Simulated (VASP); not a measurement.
# Au (I4/mmm) in VASP: notebook, part 2 of 2

VASP 6.6.1. Earlier steps stand in the parts before.

### Step 3. Single point, PBEsol

This run uses another cell than the first one, of 17.11 Å³/atom.

File INCAR:

```
SYSTEM = Au
PREC = Accurate
ENCUT = 520
EDIFF = 1E-6
ISMEAR = -1
SIGMA = 0.05
LREAL = .FALSE.
LASPH = .TRUE.
NELM = 80
ALGO = Normal
ISIF = 2
LWAVE = .FALSE.
LCHARG = .FALSE.
GGA = PS
NBANDS = 18
```

File KPOINTS:

```
Automatic mesh
0
G
  15 15 11
  0 0 0
```

File POSCAR:

```
Au
1.0
    2.8802353650      0.0000000000      0.0000000000
    0.0000000000      2.8802353650      0.0000000000
    0.0000000000      0.0000000000      4.1243117700
Au
2
Direct
    0.0000000000      0.0000000000      0.0000000000
    0.5000000000      0.5000000000      0.5000000000
```

Potentials or basis: VASP PAW PBE potentials, release 64 (Au).

The run is started by

```sh
cat potpaw_PBE.64/Au/POTCAR > POTCAR
mpirun -np 1 vasp_std > vasp.out
```

OUTCAR:

```text
SYSTEM = Au
   PREC = Accurate
   ENCUT = 520
   EDIFF = 1E-6
   ISMEAR = -1
   LREAL = .FALSE.
   LASPH = .TRUE.
   NELM = 80
   ISIF = 2
   GGA = PS

 ion  position               nearest neighbor table
   1  0.000  0.000  0.000-   2 2.90   2 2.90   2 2.90   2 2.90   2 2.90   2 2.90   2 2.90   2 2.90

   2  0.500  0.500  0.500-   1 2.90   1 2.90   1 2.90   1 2.90   1 2.90   1 2.90   1 2.90   1 2.90

  LATTYP: Found a simple tetragonal cell.
 ALAT       =     2.8802353650
 C/A-ratio  =     1.4319356745

  Lattice vectors:

 A1 = (   2.8802353650,   0.0000000000,   0.0000000000)
 A2 = (   0.0000000000,   2.8802353650,   0.0000000000)
 A3 = (   0.0000000000,   0.0000000000,   4.1243117700)

Analysis of symmetry for initial positions (statically):
=====================================================================
 Subroutine PRICEL returns following result:

  LATTYP: Found a body centered tetragonal cell.
 ALAT       =     2.8802353650
 C/A-ratio  =     1.4319356745

  Lattice vectors:

 A1 = (   1.4401176825,  -1.4401176825,  -2.0621558850)
 A2 = (  -1.4401176825,   1.4401176825,  -2.0621558850)
 A3 = (   1.4401176825,   1.4401176825,   2.0621558850)

   2 primitive cells build up your supercell.

 Routine SETGRP: Setting up the symmetry group for a
 simple tetragonal supercell.

 Subroutine GETGRP returns: Found 16 space group operations
 (whereof 16 operations were pure point group operations)
 out of a pool of 16 trial point group operations.

The static configuration has the point symmetry D_4h.

Analysis of symmetry for dynamics (positions and initial velocities):
=====================================================================
 Subroutine PRICEL returns following result:

  LATTYP: Found a body centered tetragonal cell.
 ALAT       =     2.8802353650
 C/A-ratio  =     1.4319356745

  Lattice vectors:

 A1 = (   1.4401176825,  -1.4401176825,  -2.0621558850)
 A2 = (  -1.4401176825,   1.4401176825,  -2.0621558850)
 A3 = (   1.4401176825,   1.4401176825,   2.0621558850)

   2 primitive cells build up your supercell.

 Routine SETGRP: Setting up the symmetry group for a
 simple tetragonal supercell.

 Subroutine GETGRP returns: Found 16 space group operations
 (whereof 16 operations were pure point group operations)
 out of a pool of 16 trial point group operations.

The dynamic configuration has the point symmetry D_4h.

 Subroutine INISYM returns: Found 16 space group operations
 (whereof 16 operations are pure point group operations),
 and found     2 'primitive' translations

----------------------------------------------------------------------------------------

                                     Primitive cell

  volume of cell :      17.1071

  direct lattice vectors                    reciprocal lattice vectors
     1.440117683 -1.440117683 -2.062155885     0.347193848  0.000000000 -0.242464696
    -1.440117683  1.440117683 -2.062155885     0.000000000  0.347193848 -0.242464696
     1.440117683  1.440117682  2.062155885     0.347193848  0.347193848  0.000000000

  length of vectors
     2.898338278  2.898338278  2.898338278     0.423476914  0.423476914  0.491006249
[... 24 lines left out ...]
     0.023146257  0.023146257  0.022042245

  Shift w.r.t. Gamma in fractional coordinates (k-lattice)
     0.000000000  0.000000000  0.000000000

 Subroutine IBZKPT returns following result:
 ===========================================

 Found    216 irreducible k-points:

 Following reciprocal coordinates:
            Coordinates               Weight
  0.000000  0.000000  0.000000      1.000000
  0.066667  0.000000  0.000000      4.000000
  0.133333  0.000000  0.000000      4.000000
  0.200000  0.000000  0.000000      4.000000
  0.266667  0.000000  0.000000      4.000000
  0.333333  0.000000  0.000000      4.000000
[... 16 lines left out ...]
  0.266667  0.200000  0.000000      8.000000
  0.333333  0.200000  0.000000      8.000000
 [... further k-points ...]
   k-points           NKPTS =    216   k-points in BZ     NKDIM =    216   number of bands    NBANDS=     18
   number of dos      NEDOS =    301   number of ions     NIONS =      2
   total plane-waves  NPLWV =  18432
   dimension x,y,z NGX =    24 NGY =   24 NGZ =   32
   dimension x,y,z NGXF=    48 NGYF=   48 NGZF=   64
   ions per type =               2
   NGX,Y,Z   is equivalent  to a cutoff of  13.85, 13.85, 12.90 a.u.
   NGXF,Y,Z  is equivalent  to a cutoff of  27.71, 27.71, 25.80 a.u.
 SYSTEM =  Au
   PREC   = accura    normal or accurate (medium, high low for compatibility)
   ISTART =      0    job   : 0-new  1-cont  2-samecut
   ICHARG =      2    charge: 1-file 2-atom 10-const
   ISPIN  =      1    spin polarized calculation?
   LNONCOLLINEAR =      F non collinear calculations
   LSORBIT =      F    spin-orbit coupling
   LASPH  =      T    aspherical Exc in radial PAW
   ENCUT  =  520.0 eV  38.22 Ry    6.18 a.u.   5.36  5.36  7.67*2*pi/ulx,y,z
   NELM   =     80;   NELMIN=  2; NELMDL= -5     # of ELM steps
   EDIFF  = 0.1E-05   stopping-criterion for ELM
   LREAL  =      F    real-space projection
   EDIFFG = 0.1E-04   stopping-criterion for IOM
   NSW    =      0    number of steps for IOM
   IBRION =     -1    ionic relax: 0-MD 1-quasi-New 2-CG
   NFREE  =      0    steps in history (QN), initial steepest desc. (CG)
   ISIF   =      2    stress and relaxation
   ISYM   =      2    0-nonsym 1-usesym 2-fastsym
   POTIM  = 0.5000    time-step for ionic-motion
   TEBEG  =    0.0;   TEEND  =   0.0 temperature during run
   PSTRESS=    0.0 pullay stress
   NELECT =      22.0000    total number of electrons
   NUPDOWN=      -1.0000    fix difference up-down
   EMIN   =  10.00;   EMAX   =-10.00  energy-range for DOS
   EFERMI =   0.00;   METHOD = LEGACY
   ISMEAR =    -1;   SIGMA  =   0.05  broadening in eV -4-tet -1-fermi 0-gaus
   EFERMI_NEDOS =   21; number of points for ismear=-14 and -15
   IALGO  =     38    algorithm
   IMIX   =      4    mixing-type and parameters
     AMIX     =   0.40;   BMIX     =  1.00
     AMIX_MAG =   1.60;   BMIX_MAG =  1.00
  volume/ion in A,a.u.               =      17.11       115.44
  Fermi-wavevector in a.u.,A,eV,Ry     =   1.413014  2.670210 27.165523  1.996610
  Thomas-Fermi vector in A             =   2.534704
   LORBIT       =      0    0 simple, 1 ext, 2 COOP (PROOUT), +10 PAW based schemes
   GGA     = PS    functional components
   LHFCALC =     F    Hartree Fock is set to
   AEXX    =    0.0000 exact exchange contribution
   IVDW    =     0    specifies the selected vdW correction
   LEPSILON=     F    determine dielectric tensor
   LRPA    =     F    only Hartree local field effects (RPA)
 non-spin polarized calculation
  energy-cutoff  :      520.00
  volume of cell :       34.21
 maximum number of plane-waves:       939
 NGX is ok and might be reduce to    24
   NGX = 11   NGY = 11   NGZ = 15

 number of electron      22.0000001 magnetization

 Free energy of the ion-electron system (eV)
  ---------------------------------------------------
  ext. energy  EPLUGINS =         0.00000000
  ---------------------------------------------------
  free energy    TOTEN  =        -7.85123872 eV

  energy without entropy =       -7.84662847  energy(sigma->0) =       -7.84893360

 E-fermi :   9.2859     XC(G=0): -12.8625

 val. band max:        9.2700959581   @ k =   0.4667   0.4000   0.0000
 cond. band min:       9.2922968336   @ k =   0.4667   0.2667   0.1818
 fundamental gap:      0.0222008755
 Fermi energy:         9.2858956016

 k-point     1 :       0.0000    0.0000    0.0000
  band No.  band energies     occupation
      1      -0.6659      2.00000
      2       2.1628      2.00000
      3       2.4920      2.00000
      4       4.4795      2.00000
      5       4.5919      2.00000
      6       4.5919      2.00000
[... 481 lines left out ...]
      5       4.1384      2.00000
      6       4.9253      2.00000
[... 10 lines left out ...]
     17      22.7945      0.00000
     18      24.8524      0.00000

 [... further k-points ...]

------------------------ aborting loop because EDIFF is reached ----------------------------------------

  FORCE on cell =-STRESS in cart. coord.  units (eV):
  Direction    XX          YY          ZZ          XY          YZ          ZX
  --------------------------------------------------------------------------------------
  -------------------------------------------------------------------------------------
  Total       -0.2582254     -0.2582254     -0.3128014      0.0000000      0.0000000      0.0000000
  in kB      -12.0921118    -12.0921118    -14.6477795      0.0000000      0.0000000      0.0000000
  external PRESSURE =     -12.9440010 kB  Pullay stress =       0.0000000 kB

 VOLUME and BASIS-vectors are now :
 -----------------------------------------------------------------------------
  energy-cutoff  :      520.00
  volume of cell :       34.21
      direct lattice vectors                 reciprocal lattice vectors
     2.880235365  0.000000000  0.000000000     0.347193848  0.000000000  0.000000000
     0.000000000  2.880235365  0.000000000     0.000000000  0.347193848  0.000000000
     0.000000000  0.000000000  4.124311770     0.000000000  0.000000000  0.242464696

 POSITION                                       TOTAL-FORCE (eV/Angst)
 -----------------------------------------------------------------------------------
      0.00000      0.00000      0.00000         0.000000      0.000000      0.000000
      1.44012      1.44012      2.06216        -0.000000     -0.000000      0.000000
 -----------------------------------------------------------------------------------
    total drift:                                0.000000      0.000000     -0.000000

  FREE ENERGIE OF THE ION-ELECTRON SYSTEM (eV)
  ---------------------------------------------------
  free  energy   TOTEN  =        -7.8512387218 eV

  energy  without entropy=       -7.8466284739  energy(sigma->0) =       -7.84893360
```

OSZICAR:

```text
N       E                     dE             d eps       ncg     rms          rms(c)
DAV:   1     0.122882129211E+03    0.12288E+03   -0.11491E+04  8040   0.117E+03
DAV:   2    -0.639336048813E+01   -0.12928E+03   -0.12337E+03  8264   0.261E+02
DAV:   3    -0.852270717818E+01   -0.21293E+01   -0.21163E+01  9032   0.338E+01
DAV:   4    -0.853201747659E+01   -0.93103E-02   -0.93094E-02  8484   0.240E+00
DAV:   5    -0.853210082896E+01   -0.83352E-04   -0.83353E-04  8712   0.237E-01    0.134E+01
DAV:   6    -0.790230163551E+01    0.62980E+00   -0.11606E+00  8196   0.988E+00    0.829E+00
DAV:   7    -0.785690707244E+01    0.45395E-01   -0.11693E-01  8694   0.310E+00    0.362E+00
DAV:   8    -0.785126839036E+01    0.56387E-02   -0.87040E-03  8330   0.788E-01    0.448E-01
DAV:   9    -0.785123076465E+01    0.37626E-04   -0.47097E-05  8876   0.593E-02    0.203E-02
DAV:  10    -0.785123870546E+01   -0.79408E-05   -0.19326E-06  7772   0.138E-02    0.422E-03
DAV:  11    -0.785123872176E+01   -0.16298E-07   -0.23015E-07  4422   0.395E-03
   1 F= -.78512387E+01 E0= -.78489336E+01  d E =-.461025E-02
```

Wall time 2.1 min (1 thread of AMD EPYC 7R13, shared host); peak memory 0.2 GiB.

What came out:

| Property | Result |
| --- | --- |
| Free energy | -7.8512 eV |
| Pressure | -1.3 GPa |
| Band gap on the k mesh | zero (bands 11 and 12 overlap by 6.67 eV) |

Stress tensor (GPa, compression positive):
```
-1.21  0.00  0.00
 0.00 -1.21  0.00
 0.00  0.00 -1.46
```

Caveat: the PAW data sets were made with another functional, which shifts forces and pressure a little; spin-orbit coupling is left out, which moves the levels of the heavy elements.

The gap in the log of VASP goes by the Fermi energy; the results here count the filled bands.